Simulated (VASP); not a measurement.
Here is the system:

```
CdI2
1.0
    2.11072    -3.65587     0.00000
    2.11072     3.65587     0.00000
    0.00000     0.00000     6.85359
Cd I
1 2
Direct
  0.00000   0.00000   0.00000
  0.33333   0.66667   0.24859
  0.66667   0.33333   0.75141
```

Level of theory: PBEsol GGA, VASP's PBE PAW potentials (set 64) (plane waves; VASP 6.6.1). Run with 480 eV cut-off, 8×8×6 Γ-centred mesh, Gaussian smearing of 0.050 eV, potentials Cd I.

Without a dispersion term in the relaxation, distances and binding between the weakly bound layers, chains or molecules are unreliable, and so is what depends on them.

Each row applies one change to this cell, which was relaxed at other settings and keeps the small stress of the first row; at a fixed cut-off the stress holds a Pulay part, so it need not integrate to ΔE exactly. Stress is in GPa, positive when the cell is compressed.

| change | ΔE (meV/atom) | σxx | σyy | σzz | largest shear component, with its sign (GPa) |
|---|---|---|---|---|---|
| none | 0.0 | 0.18 | 0.18 | 0.26 | 0.00 |
| shear strain γ_xy = +1.5 % with the ions relaxed | 0.3 | 0.16 | 0.17 | 0.23 | -0.20 |
| shear strain γ_xy = -1.5 % with the ions relaxed | 0.3 | 0.16 | 0.17 | 0.23 | 0.20 |
| shear strain γ_xy = +2.0 % with the ions relaxed | 0.6 | 0.16 | 0.17 | 0.23 | -0.27 |
| shear strain γ_xy = -2.0 % with the ions relaxed | 0.6 | 0.16 | 0.17 | 0.23 | 0.27 |
| shear strain γ_xy = +2.5 % with the ions relaxed | 0.9 | 0.16 | 0.19 | 0.23 | -0.33 |
| shear strain γ_xy = -2.5 % with the ions relaxed | 0.9 | 0.16 | 0.19 | 0.23 | 0.33 |
| shear strain γ_xy = +3.0 % with the ions relaxed | 1.3 | 0.16 | 0.20 | 0.23 | -0.40 |
| shear strain γ_xy = -3.0 % with the ions relaxed | 1.3 | 0.16 | 0.20 | 0.23 | 0.40 |

Failed runs are left out, and for metals the shear rows, which the mesh's noise covers.

The compound is CdI2 in the 1T layered structure.
